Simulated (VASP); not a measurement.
Level of theory: PBEsol GGA, VASP's PBE PAW potentials (set 64) (plane waves; VASP).

VASP input:

### POSCAR
```
ZnSiP2
1.0
 -2.6806219510   2.6806219510   5.2149728911
  2.6806219510  -2.6806219510   5.2149728911
  2.6806219510   2.6806219510  -5.2149728911
Zn Si P
2 2 4
Cart
  0.0000000000   0.0000000000   0.0000000000
 -0.0000000000   2.6806219510   2.6074864456
  0.0000000000   0.0000000000   5.2149728911
  2.6806219510   0.0000000000   2.6074864456
  1.2596681500   1.3403109755   6.5187161139
  1.3403109755  -1.2596681500   3.9112296683
  1.4209538010   1.3403109755   1.3037432228
  1.3403109755   3.9402901010  -1.3037432228
```

File KPOINTS:
```
Automatic
0
gamma
 6 6 6
0 0 0
```

INCAR:
```
SYSTEM = ZnSiP2
LREAL = .FALSE.   # projection in real space or not
PREC = Accurate
SIGMA = 0.05
GGA = PS   # PBEsol
EDIFFG = -0.02   # ionic stop
LMAXMIX = 4   # l cut-off of mixed one-centre charges
ENCUT = 500
NSW = 40   # most ionic steps
ISIF = 3
IBRION = 2   # conjugate gradients
ALGO = Normal
PSTRESS = 50
LCHARG = .FALSE.
ISMEAR = 0   # Gaussian
EDIFF = 1E-6
LASPH = .TRUE.
NELM = 100   # most electronic steps
LWAVE = .FALSE.
```

POTCAR, in this order: Zn Si P (PBE.64 set). Program: vasp_std.

The resulting files:

File OSZICAR:
```
       N       E                     dE             d eps       ncg     rms          rms(c)
DAV:   1     0.319497345835E+03    0.31950E+03   -0.22565E+04  1860   0.169E+03
DAV:   2    -0.781087447148E+01   -0.32731E+03   -0.31799E+03  1972   0.361E+02
DAV:   3    -0.406780587251E+02   -0.32867E+02   -0.32482E+02  2226   0.115E+02
DAV:   4    -0.416639576188E+02   -0.98590E+00   -0.98255E+00  2240   0.201E+01
DAV:   5    -0.416868498142E+02   -0.22892E-01   -0.22884E-01  2329   0.307E+00    0.120E+01
DAV:   6    -0.403163090012E+02    0.13705E+01   -0.45127E+00  2493   0.601E+01    0.815E+00
DAV:   7    -0.402640944053E+02    0.52215E-01   -0.31495E+00  2056   0.120E+01    0.379E+00
DAV:   8    -0.402423761595E+02    0.21718E-01   -0.85342E-02  2768   0.276E+00    0.146E+00
DAV:   9    -0.402369279535E+02    0.54482E-02   -0.35822E-02  2401   0.304E+00    0.189E-01
DAV:  10    -0.402364299155E+02    0.49804E-03   -0.40980E-03  2926   0.102E+00    0.138E-01
DAV:  11    -0.402365192871E+02   -0.89372E-04   -0.75035E-04  2495   0.183E-01    0.669E-02
DAV:  12    -0.402365441992E+02   -0.24912E-04   -0.60768E-05  2280   0.460E-02    0.273E-02
DAV:  13    -0.402365493719E+02   -0.51727E-05   -0.71963E-05  3001   0.927E-02    0.149E-02
DAV:  14    -0.402365454549E+02    0.39170E-05   -0.15976E-05  2857   0.561E-02    0.984E-03
DAV:  15    -0.402365450995E+02    0.35539E-06   -0.23259E-06  1553   0.138E-02
   1 F= -.35558735E+02 E0= -.35558735E+02  d E =-.355587E+02
       N       E                     dE             d eps       ncg     rms          rms(c)
DAV:   1    -0.430911087836E+02   -0.28546E+01   -0.43077E+01  2436   0.103E+02    0.135E+01
DAV:   2    -0.402713099343E+02    0.28198E+01   -0.19049E+01  2101   0.127E+02    0.496E+00
DAV:   3    -0.400014797920E+02    0.26983E+00   -0.22655E+00  2316   0.242E+01    0.244E+00
DAV:   4    -0.399037216915E+02    0.97758E-01   -0.60662E-01  2725   0.617E+00    0.108E+00
DAV:   5    -0.398914316937E+02    0.12290E-01   -0.76689E-02  2413   0.581E+00    0.732E-01
DAV:   6    -0.398898122607E+02    0.16194E-02   -0.14396E-02  2732   0.897E-01    0.457E-01
DAV:   7    -0.398892102924E+02    0.60197E-03   -0.18609E-03  2855   0.440E-01    0.112E-01
DAV:   8    -0.398891130235E+02    0.97269E-04   -0.51230E-04  2696   0.571E-01    0.361E-02
DAV:   9    -0.398891579349E+02   -0.44911E-04   -0.44572E-04  2184   0.145E-01    0.349E-02
DAV:  10    -0.398891541206E+02    0.38142E-05   -0.24194E-05  2248   0.633E-02    0.232E-02
DAV:  11    -0.398891492492E+02    0.48714E-05   -0.52515E-06  2118   0.270E-02    0.115E-02
DAV:  12    -0.398891460396E+02    0.32096E-05   -0.90248E-06  2553   0.632E-02    0.395E-03
DAV:  13    -0.398891463717E+02   -0.33210E-06   -0.43782E-06  1705   0.132E-02
   2 F= -.35595923E+02 E0= -.35595923E+02  d E =-.371878E-01
       N       E                     dE             d eps       ncg     rms          rms(c)
DAV:   1    -0.406922477438E+02   -0.80310E+00   -0.85803E+00  2422   0.511E+01    0.544E+00
DAV:   2    -0.402108746888E+02    0.48137E+00   -0.22604E+00  2345   0.328E+01    0.208E+00
DAV:   3    -0.401564672718E+02    0.54407E-01   -0.10003E-01  2099   0.200E+00    0.115E+00
DAV:   4    -0.401337908238E+02    0.22676E-01   -0.38047E-02  2092   0.102E+00    0.200E-01
DAV:   5    -0.401329507731E+02    0.84005E-03   -0.38606E-03  2591   0.116E+00    0.151E-01
DAV:   6    -0.401327477100E+02    0.20306E-03   -0.14972E-03  2238   0.251E-01    0.578E-02
DAV:   7    -0.401327292942E+02    0.18416E-04   -0.74943E-05  2708   0.146E-01    0.294E-02
DAV:   8    -0.401327299664E+02   -0.67218E-06   -0.68284E-05  2972   0.937E-02    0.984E-03
DAV:   9    -0.401327314162E+02   -0.14498E-05   -0.15902E-05  2154   0.342E-02    0.590E-03
DAV:  10    -0.401327314627E+02   -0.46530E-07   -0.11548E-06  1259   0.233E-02
   3 F= -.35672250E+02 E0= -.35672250E+02  d E =-.113515E+00
       N       E                     dE             d eps       ncg     rms          rms(c)
DAV:   1    -0.401287921993E+02    0.39392E-02   -0.53610E-03  2415   0.122E+00    0.140E-01
DAV:   2    -0.401284771947E+02    0.31500E-03   -0.16504E-03  2338   0.980E-01    0.516E-02
DAV:   3    -0.401284422517E+02    0.34943E-04   -0.55801E-05  2439   0.913E-02    0.278E-02
DAV:   4    -0.401284296220E+02    0.12630E-04   -0.32374E-05  2077   0.258E-02    0.647E-03
DAV:   5    -0.401284291738E+02    0.44819E-06   -0.18404E-06  1464   0.230E-02
   4 F= -.35672224E+02 E0= -.35672224E+02  d E =-.113490E+00
       N       E                     dE             d eps       ncg     rms          rms(c)
DAV:   1    -0.401277642139E+02    0.66541E-03   -0.62538E-02  1860   0.124E+00    0.168E-01
DAV:   2    -0.401279724728E+02   -0.20826E-03   -0.48616E-03  2659   0.624E-01    0.824E-02
DAV:   3    -0.401279236077E+02    0.48865E-04   -0.23166E-04  2403   0.160E-01    0.463E-02
DAV:   4    -0.401279094712E+02    0.14136E-04   -0.74355E-05  2354   0.566E-02    0.177E-02
DAV:   5    -0.401279094486E+02    0.22562E-07   -0.10368E-05  2161   0.190E-02    0.833E-03
DAV:   6    -0.401279094978E+02   -0.49205E-07   -0.39323E-07  1336   0.598E-03
   5 F= -.35673902E+02 E0= -.35673902E+02  d E =-.167787E-02
       N       E                     dE             d eps       ncg     rms          rms(c)
DAV:   1    -0.401268346906E+02    0.10748E-02   -0.22460E-02  1860   0.742E-01    0.100E-01
DAV:   2    -0.401269123861E+02   -0.77695E-04   -0.17573E-03  2665   0.373E-01    0.496E-02
DAV:   3    -0.401268954041E+02    0.16982E-04   -0.82282E-05  2412   0.950E-02    0.281E-02
DAV:   4    -0.401268905481E+02    0.48560E-05   -0.26518E-05  2370   0.340E-02    0.107E-02
DAV:   5    -0.401268906630E+02   -0.11490E-06   -0.36980E-06  1918   0.114E-02
   6 F= -.35674200E+02 E0= -.35674200E+02  d E =-.197579E-02
       N       E                     dE             d eps       ncg     rms          rms(c)
DAV:   1    -0.401268211023E+02    0.69446E-04   -0.63264E-05  1909   0.401E-02    0.658E-03
DAV:   2    -0.401268213468E+02   -0.24451E-06   -0.51498E-06  2050   0.212E-02
   7 F= -.35674201E+02 E0= -.35674201E+02  d E =-.197677E-02
       N       E                     dE             d eps       ncg     rms          rms(c)
DAV:   1    -0.401366105418E+02   -0.97894E-02   -0.22054E-02  2422   0.244E+00    0.278E-01
DAV:   2    -0.401354026243E+02    0.12079E-02   -0.66450E-03  2373   0.192E+00    0.105E-01
DAV:   3    -0.401352603700E+02    0.14225E-03   -0.28285E-04  2201   0.190E-01    0.561E-02
DAV:   4    -0.401351995833E+02    0.60787E-04   -0.12454E-04  2140   0.675E-02    0.128E-02
DAV:   5    -0.401351971906E+02    0.23927E-05   -0.11042E-05  2535   0.560E-02    0.103E-02
DAV:   6    -0.401351959987E+02    0.11919E-05   -0.38217E-06  1901   0.143E-02    0.428E-03
DAV:   7    -0.401351957584E+02    0.24033E-06   -0.56165E-07  1063   0.981E-03
   8 F= -.35674219E+02 E0= -.35674219E+02  d E =-.180531E-04
```

**OUTCAR**
```
------------------------ aborting loop because EDIFF is reached ----------------------------------------
  FORCE on cell =-STRESS in cart. coord.  units (eV):
  Direction    XX          YY          ZZ          XY          YZ          ZX
  --------------------------------------------------------------------------------------
  Total        4.3406653      4.3406653      4.4042224      0.0000000     -0.0000000      0.0000000
  in kB       48.6515154     48.6515154     49.3638832      0.0000000     -0.0000000      0.0000000
  external PRESSURE =      -1.1110287 kB  Pullay stress =      50.0000000 kB
  volume of cell :      142.95
      direct lattice vectors                 reciprocal lattice vectors
    -2.636600925  2.636600925  5.140693611     0.000000000  0.189638104  0.097263140
     2.636600925 -2.636600925  5.140693611     0.189638104  0.000000000  0.097263140
     2.636600925  2.636600925 -5.140693611     0.189638104  0.189638104  0.000000000
 POSITION                                       TOTAL-FORCE (eV/Angst)
 -----------------------------------------------------------------------------------
     -2.63660      2.63660      5.14069         0.000000      0.000000     -0.000000
     -0.00000      2.63660      2.57035        -0.000000      0.000000     -0.000000
      0.00000      0.00000      5.14069         0.000000      0.000000      0.000000
      2.63660     -0.00000      2.57035         0.000000      0.000000      0.000000
      1.24771      1.31830      6.42587        -0.003237      0.000000      0.000000
      1.31830     -1.24771      3.85552         0.000000      0.003237      0.000000
      1.38889      1.31830      1.28517         0.003237      0.000000      0.000000
      1.31830      3.88431     -1.28517         0.000000     -0.003237      0.000000
 -----------------------------------------------------------------------------------
    total drift:                                0.000012      0.000012      0.000007
  FREE ENERGIE OF THE ION-ELECTRON SYSTEM (eV)
  ---------------------------------------------------
  free  energy   TOTEN  =       -40.1351957584 eV

  energy  without entropy=      -40.1351957584  energy(sigma->0) =      -40.13519576
  enthalpy is  TOTEN    =       -35.6742192758 eV   P V=        4.4609764826

 reached required accuracy - stopping structural energy minimisation
```
(Selected blocks of OUTCAR.)

File CONTCAR:
```
ZnSiP2
   1.00000000000000
    -2.6366009245366162    2.6366009245366162    5.1406936113354336
     2.6366009245366162   -2.6366009245366162    5.1406936113354336
     2.6366009245366162    2.6366009245366162   -5.1406936113354336
  Zn              Si              P
     2     2     4
Direct
     1.0000000000000000    0.0000000000000000    0.0000000000000000
     0.7500000000000000    0.2500000000000000    0.5000000000000000
     0.5000000000000000    0.5000000000000000    0.0000000000000000
     0.2500000000000000    0.7500000000000000    0.5000000000000000
     0.8750000000000000    0.8616127987668103    0.4866127987668104
     0.1383872012331897    0.6250000000000000    0.0133872012331897
     0.3750000000000000    0.3883872012331896    0.5133872012331897
     0.6116127987668103    0.1250000000000000    0.9866127987668103
```

Energy and stress use the plane-wave basis of the starting cell.

The compound is ZnSiP2 in the chalcopyrite structure. This run relaxes it under an external pressure of 5 GPa. Symmetry was kept, so distortions that lower it aren't found.
